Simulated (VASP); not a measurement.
These are PBEsol GGA, VASP's PBE PAW potentials (set 64) (plane waves; VASP 6.6.1) values and carry that method's errors.

VASP input:

### INCAR
```
SYSTEM = CoSn
PREC = Accurate; ENCUT = 400; LREAL = .FALSE.
LASPH = .TRUE.
EDIFF = 1E-6; NELM = 100; ALGO = Normal
LMAXMIX = 4
ISMEAR = 1; SIGMA = 0.1
GGA = PS
MAGMOM = ...
ISPIN = 2
IBRION = 2; NSW = 60; ISIF = 3
EDIFFG = -0.02
LWAVE = .FALSE.; LCHARG = .FALSE.; LORBIT = 10
```

POSCAR:
```
CoSn
1
    2.6112080022    -4.5227448258    -0.0000000000
    2.6112080022     4.5227448258     0.0000000000
    0.0000000000     0.0000000000     4.1571798866
Co Sn
3 3
Direct
  0.5000000000   0.0000000000   1.0000000000
  0.5000000000   0.5000000000   1.0000000000
  0.0000000000   0.5000000000   1.0000000000
  0.0000000000   0.0000000000   1.0000000000
  0.3333330000   0.6666670000   0.5000000000
  0.6666670000   0.3333330000   0.5000000000
```

### KPOINTS
```
Automatic mesh
0
Gamma
6 6 7
0 0 0
```

POTCAR, in this order: Co Sn_d (PBE.64 set). Program: vasp_std.

The run wrote:

### OUTCAR
```
 ion  position               nearest neighbor table
   1  0.500  0.000  0.000-   5 2.57   6 2.57   5 2.57   6 2.57   2 2.61   4 2.61   2 2.61   4 2.61
                             3 2.61   3 2.61
   2  0.500  0.500  0.000-   5 2.57   6 2.57   5 2.57   6 2.57   1 2.61   3 2.61   1 2.61   3 2.61
                             4 2.61   4 2.61
   3  0.000  0.500  0.000-   5 2.57   6 2.57   5 2.57   6 2.57   2 2.61   4 2.61   4 2.61   2 2.61
                             1 2.61   1 2.61
   4  0.000  0.000  0.000-   1 2.61   3 2.61   3 2.61   1 2.61   2 2.61   2 2.61   6 3.66   5 3.66
                             6 3.66   5 3.66   5 3.66   5 3.66   6 3.66   6 3.66   6 3.66   5 3.66
   5  0.333  0.667  0.500-   1 2.57   3 2.57   1 2.57   3 2.57   2 2.57   2 2.57   6 3.02   6 3.02
                             6 3.02   4 3.66   4 3.66   4 3.66   4 3.66   4 3.66   4 3.66
   6  0.667  0.333  0.500-   1 2.57   3 2.57   1 2.57   3 2.57   2 2.57   2 2.57   5 3.02   5 3.02
                             5 3.02   4 3.66   4 3.66   4 3.66   4 3.66   4 3.66   4 3.66
  LATTYP: Found a hexagonal cell.
 ALAT       =     5.2224159151
 C/A-ratio  =     0.7960261983
 Subroutine PRICEL returns:
 Original cell was already a primitive cell.
 Subroutine GETGRP returns: Found 24 space group operations
The static configuration has the point symmetry D_6h.
The dynamic configuration has the point symmetry D_6h.
The overall configuration has the point symmetry D_6h.
 Subroutine INISYM returns: Found 24 space group operations
 Subroutine IBZKPT returns following result:
 Found     28 irreducible k-points:
...
```

**OSZICAR**
```
       N       E                     dE             d eps       ncg     rms          rms(c)
DAV:   1     0.645360060124E+03    0.64536E+03   -0.26467E+04  5244   0.209E+03
DAV:   2     0.625144172845E+02   -0.58285E+03   -0.56009E+03  5152   0.531E+02
DAV:   3    -0.335915422958E+02   -0.96106E+02   -0.93061E+02  5326   0.200E+02
DAV:   4    -0.382801799574E+02   -0.46886E+01   -0.46613E+01  5934   0.511E+01
DAV:   5    -0.384191357409E+02   -0.13896E+00   -0.13893E+00  7026   0.789E+00    0.208E+01
DAV:   6    -0.456918192104E+02   -0.72727E+01   -0.43983E+01  6070   0.688E+01    0.279E+01
DAV:   7    -0.368048500694E+02    0.88870E+01   -0.25498E+01  6016   0.523E+01    0.650E+00
DAV:   8    -0.369468458160E+02   -0.14200E+00   -0.23654E+00  5972   0.103E+01    0.455E+00
DAV:   9    -0.369564194086E+02   -0.95736E-02   -0.59799E-01  5926   0.668E+00    0.217E+00
DAV:  10    -0.369755957885E+02   -0.19176E-01   -0.71773E-02  5730   0.306E+00    0.777E-01
DAV:  11    -0.369726208327E+02    0.29750E-02   -0.11363E-02  5896   0.974E-01    0.369E-01
DAV:  12    -0.369721017049E+02    0.51913E-03   -0.21149E-03  6244   0.352E-01    0.119E-01
DAV:  13    -0.369720451900E+02    0.56515E-04   -0.58907E-04  6142   0.233E-01    0.885E-02
DAV:  14    -0.369720651882E+02   -0.19998E-04   -0.13551E-04  6620   0.111E-01    0.245E-02
DAV:  15    -0.369720682278E+02   -0.30396E-05   -0.18222E-05  5924   0.349E-02    0.142E-02
DAV:  16    -0.369720694201E+02   -0.11923E-05   -0.16909E-06  3974   0.152E-02    0.577E-03
DAV:  17    -0.369720698222E+02   -0.40213E-06   -0.61719E-07  3158   0.661E-03
   1 F= -.36972070E+02 E0= -.36973634E+02  d E =-.369721E+02  mag=    -0.0004
       N       E                     dE             d eps       ncg     rms          rms(c)
DAV:   1    -0.369751713051E+02   -0.31019E-02   -0.85294E-02  5868   0.183E+00    0.309E-01
DAV:   2    -0.369735776744E+02    0.15936E-02   -0.57920E-03  6172   0.111E+00    0.209E-01
DAV:   3    -0.369731640884E+02    0.41359E-03   -0.34640E-03  6288   0.693E-01    0.204E-01
DAV:   4    -0.369723485597E+02    0.81553E-03   -0.15382E-03  7012   0.488E-01    0.233E-02
DAV:   5    -0.369723698741E+02   -0.21314E-04   -0.28602E-04  5502   0.166E-01    0.142E-02
DAV:   6    -0.369723699119E+02   -0.37827E-07   -0.22459E-05  7002   0.385E-02    0.803E-03
DAV:   7    -0.369723696860E+02    0.22595E-06   -0.20563E-06  3360   0.145E-02
   2 F= -.36972370E+02 E0= -.36974190E+02  d E =-.299864E-03  mag=    -0.0000
```

**OUTCAR**
```
------------------------ aborting loop because EDIFF is reached ----------------------------------------
  FORCE on cell =-STRESS in cart. coord.  units (eV):
  Direction    XX          YY          ZZ          XY          YZ          ZX
  --------------------------------------------------------------------------------------
  Total        0.0659790      0.0659790     -0.0086599      0.0000000      0.0000000     -0.0000000
  in kB        1.0769154      1.0769153     -0.1413481      0.0000000      0.0000000     -0.0000000
  external PRESSURE =       0.6708275 kB  Pullay stress =       0.0000000 kB
  volume of cell :       98.16
      direct lattice vectors                 reciprocal lattice vectors
     2.608346770 -4.517789026  0.000000000     0.191692303 -0.110673605 -0.000000000
     2.608346770  4.517789026 -0.000000000     0.191692303  0.110673605 -0.000000000
     0.000000000 -0.000000000  4.164985658     0.000000000  0.000000000  0.240096865
 POSITION                                       TOTAL-FORCE (eV/Angst)
 -----------------------------------------------------------------------------------
      1.30417     -2.25889      0.00000        -0.000000     -0.000000      0.000000
      2.60835      0.00000     -0.00000        -0.000000      0.000000      0.000000
      3.91252     -2.25889      0.00000        -0.000000      0.000000      0.000000
      2.60835     -4.51779      0.00000        -0.000000      0.000000      0.000000
      2.60835      1.50593      2.08249         0.000000      0.000000     -0.000000
      2.60835     -1.50593      2.08249        -0.000000      0.000000      0.000000
 -----------------------------------------------------------------------------------
    total drift:                                0.000000      0.000000      0.000000
  FREE ENERGIE OF THE ION-ELECTRON SYSTEM (eV)
  ---------------------------------------------------
  free  energy   TOTEN  =       -36.9723696860 eV

  energy  without entropy=      -36.9778300143  energy(sigma->0) =      -36.97418980

 total charge

# of ion       s       p       d       tot
------------------------------------------
    1        0.412   0.488   7.492   8.392
    2        0.412   0.488   7.492   8.392
    3        0.412   0.488   7.492   8.392
    4        1.156   1.137  10.051  12.344
    5        1.128   1.290  10.083  12.502
    6        1.128   1.290  10.083  12.502
--------------------------------------------------
tot          4.647   5.183  52.695  62.525

 magnetization (x)

# of ion       s       p       d       tot
------------------------------------------
    1       -0.000  -0.000  -0.000  -0.000
    2       -0.000  -0.000  -0.000  -0.000
    3       -0.000  -0.000  -0.000  -0.000
    4        0.000   0.000   0.000   0.000
    5        0.000   0.000   0.000   0.000
    6        0.000   0.000   0.000   0.000
--------------------------------------------------
tot         -0.000   0.000  -0.000  -0.000

 reached required accuracy - stopping structural energy minimisation
```
(Selected blocks of OUTCAR.)

### CONTCAR
```
CoSn
   1.00000000000000
     2.6083467698269773   -4.5177890262967138    0.0000000000000000
     2.6083467698269773    4.5177890262967138   -0.0000000000000000
     0.0000000000000000   -0.0000000000000000    4.1649856579731148
  Co              Sn
     3     3
Direct
     0.5000000000000000    0.0000000000000000    0.0000000000000000
     0.5000000000000000    0.5000000000000000    0.0000000000000000
     1.0000000000000000    0.5000000000000000    0.0000000000000000
     1.0000000000000000    0.0000000000000000    0.0000000000000000
     0.3333330000000032    0.6666669999999968    0.5000000000000000
     0.6666669999999968    0.3333330000000032    0.5000000000000000
```

The compound is CoSn in the sg191 structure. This run relaxes it. It started spin-polarised and ended non-magnetic, with zero moment on every site. Symmetry was kept, so distortions that lower it aren't found. The start is the result of an earlier pass.
